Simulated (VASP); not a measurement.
## Ca$_{2}$Si in VASP 6.6.1, single-point calculation

INCAR

```
EDIFF = 1E-7
IBRION = -1
ENCUT = 520
ISMEAR = 0
SIGMA = 0.01
NBANDS = 19
LASPH = .TRUE.
ISIF = 2
GGA = PS
LREAL = .FALSE.
PREC = Single
LWAVE = .FALSE.
LCHARG = .FALSE.
NSW = 0
MAXMIX = 5
NELM = 77
```

KPOINTS

```
KPOINTS created by Atomic Simulation Environment
0
Gamma
6 6 6
0 0 0
```

POSCAR

```
Si Ca
 1.0000000000000000
    -0.0000000000000000    3.5797138322790834    3.5797138322790834
     3.5797138322790834    0.0000000000000000    3.5797138322790834
     3.5797138322790834    3.5797138322790834    0.0000000000000000
 Si  Ca
   1   2
Cartesian
 -0.0000000000000000 -0.0000000000000000  0.0000000000000000
  1.7898569161395415  1.7898569161395415  1.7898569161395415
  5.3695707484186253  5.3695707484186253  5.3695707484186253
```

The recommended PBE PAW datasets give the neutral cell 24 valence electrons.

Command

```
mpirun -np 1 vasp_std
```

OSZICAR

```
N       E                     dE             d eps       ncg     rms          rms(c)
DAV:   1     0.193187441973E+03    0.19319E+03   -0.11634E+04   608   0.113E+03
DAV:   2    -0.288314300054E+00   -0.19348E+03   -0.19070E+03   644   0.326E+02
DAV:   3    -0.115296396617E+02   -0.11241E+02   -0.11194E+02  1172   0.598E+01
DAV:   4    -0.120080929066E+02   -0.47845E+00   -0.47753E+00   845   0.124E+01
DAV:   5    -0.120340791811E+02   -0.25986E-01   -0.25982E-01  1023   0.194E+00    0.554E+00
DAV:   6    -0.114451877246E+02    0.58889E+00   -0.16569E+00   753   0.342E+00    0.305E+00
DAV:   7    -0.113723845951E+02    0.72803E-01   -0.46386E-01   818   0.234E+00    0.981E-01
DAV:   8    -0.113674984349E+02    0.48862E-02   -0.67588E-02   750   0.135E+00    0.202E-01
DAV:   9    -0.113665612000E+02    0.93723E-03   -0.64083E-03   826   0.350E-01    0.145E-01
DAV:  10    -0.113666853649E+02   -0.12416E-03   -0.10314E-03   975   0.186E-01    0.348E-02
DAV:  11    -0.113666615581E+02    0.23807E-04   -0.11024E-04   860   0.729E-02    0.166E-02
DAV:  12    -0.113666599104E+02    0.16476E-05   -0.24594E-05  1034   0.347E-02    0.471E-03
DAV:  13    -0.113666599364E+02   -0.25918E-07   -0.28167E-06   914   0.732E-03    0.214E-03
DAV:  14    -0.113666598720E+02    0.64366E-07   -0.32530E-07   706   0.357E-03
   1 F= -.11366660E+02 E0= -.11366660E+02  d E =-.382436E-36
```

From OUTCAR

```
k-points           NKPTS =     16   k-points in BZ     NKDIM =     16   number of bands    NBANDS=     19

   NELECT =      24.0000    total number of electrons

   dimension x,y,z NGX =    40 NGY =   40 NGZ =   40
   dimension x,y,z NGXF=    40 NGYF=   40 NGZF=   40

  energy-cutoff  :      520.00
  volume of cell :       91.74
      direct lattice vectors                 reciprocal lattice vectors
     0.000000000  3.579713832  3.579713832    -0.139675969  0.139675969  0.139675969
     3.579713832  0.000000000  3.579713832     0.139675969 -0.139675969  0.139675969
     3.579713832  3.579713832  0.000000000     0.139675969  0.139675969 -0.139675969

 k-points in reciprocal lattice and weights: KPOINTS created by Atomic Simulation Env
   0.00000000  0.00000000  0.00000000       0.005
   0.16666667  0.00000000  0.00000000       0.037
   0.33333333  0.00000000  0.00000000       0.037
   0.50000000  0.00000000  0.00000000       0.019
   0.16666667  0.16666667  0.00000000       0.028
   0.33333333  0.16666667  0.00000000       0.111
   0.50000000  0.16666667  0.00000000       0.111
  -0.33333333  0.16666667  0.00000000       0.111
   ...

 E-fermi :   2.2893

 k-point     1 :       0.0000    0.0000    0.0000
  band No.  band energies     occupation
      1     -38.1931      2.00000
      2     -38.1477      2.00000
      3     -19.3430      2.00000
      4     -19.3430      2.00000
      5     -19.3430      2.00000
      6     -19.2011      2.00000
      7     -19.2011      2.00000
      8     -19.2011      2.00000
      9      -4.3295      2.00000
     10       1.8273      2.00000
     11       1.8273      2.00000
     12       1.8273      2.00000
     13       3.9195      0.00000
     14       4.0674      0.00000
     15       4.0674      0.00000
     16       7.0472      0.00000
     17       7.0472      0.00000
     18       7.0472      0.00000
     19       7.8838      0.00000

 k-point     2 :       0.1667    0.0000    0.0000
  band No.  band energies     occupation
      1     -38.1900      2.00000
      2     -38.1506      2.00000
      3     -19.3362      2.00000
      4     -19.3342      2.00000
      5     -19.3342      2.00000
      6     -19.2140      2.00000
      7     -19.2112      2.00000
      8     -19.2112      2.00000
      9      -4.1757      2.00000
     10       1.2729      2.00000
     11       1.9044      2.00000
     12       1.9044      2.00000
     13       4.1480      0.00000
     14       4.1480      0.00000
     15       4.7593      0.00000
     16       6.3531      0.00000
     17       6.6125      0.00000
     18       6.6125      0.00000
     19       7.0288      0.00000

 k-point     3 :       0.3333    0.0000    0.0000
  band No.  band energies     occupation
      1     -38.1815      2.00000
      2     -38.1588      2.00000
      3     -19.3160      2.00000
      4     -19.3095      2.00000
      5     -19.3095      2.00000
      6     -19.2461      2.00000
      7     -19.2385      2.00000
      8     -19.2385      2.00000
      9      -3.8288      2.00000
     10       0.5720      2.00000
     11       2.0624      2.00000
     12       2.0624      2.00000
     13       4.4016      0.00000
     14       4.4016      0.00000
     15       5.0589      0.00000
     16       5.7535      0.00000
     17       6.0774      0.00000
     18       6.0774      0.00000
     19       6.5569      0.00000

 ...

  Total       -0.5533217     -0.5533217     -0.5533217      0.0000000     -0.0000000      0.0000000
  in kB       -9.6630313     -9.6630313     -9.6630313      0.0000000     -0.0000000      0.0000000
  external PRESSURE =      -9.6630313 kB  Pullay stress =       0.0000000 kB

 POSITION                                       TOTAL-FORCE (eV/Angst)
 -----------------------------------------------------------------------------------
      0.00000      0.00000      0.00000        -0.000000      0.000000      0.000000
      1.78986      1.78986      1.78986        -0.000000     -0.000000     -0.000000
      5.36957      5.36957      5.36957         0.000000      0.000000      0.000000
 -----------------------------------------------------------------------------------
    total drift:                                0.000000     -0.000000      0.000000

  FREE ENERGIE OF THE ION-ELECTRON SYSTEM (eV)
  ---------------------------------------------------
  free  energy   TOTEN  =       -11.3666598720 eV

  energy  without entropy=      -11.3666598720  energy(sigma->0) =      -11.36665987
```

It converged. Results: gap between bands v and c on the k mesh 0.50 eV; least direct gap on the k mesh 0.50 eV; pressure -1.0 GPa. Band v is the last that the valence electrons fill when counted band by band, and c is the next.

On sound settings PBEsol gives a gap of 0.50 eV on its mesh and a pressure of -1.0 GPa for the intended cell.

The run took about 39 s on one core of a shared host (Intel Xeon Platinum 8488C) and held 0.16 GiB at most.
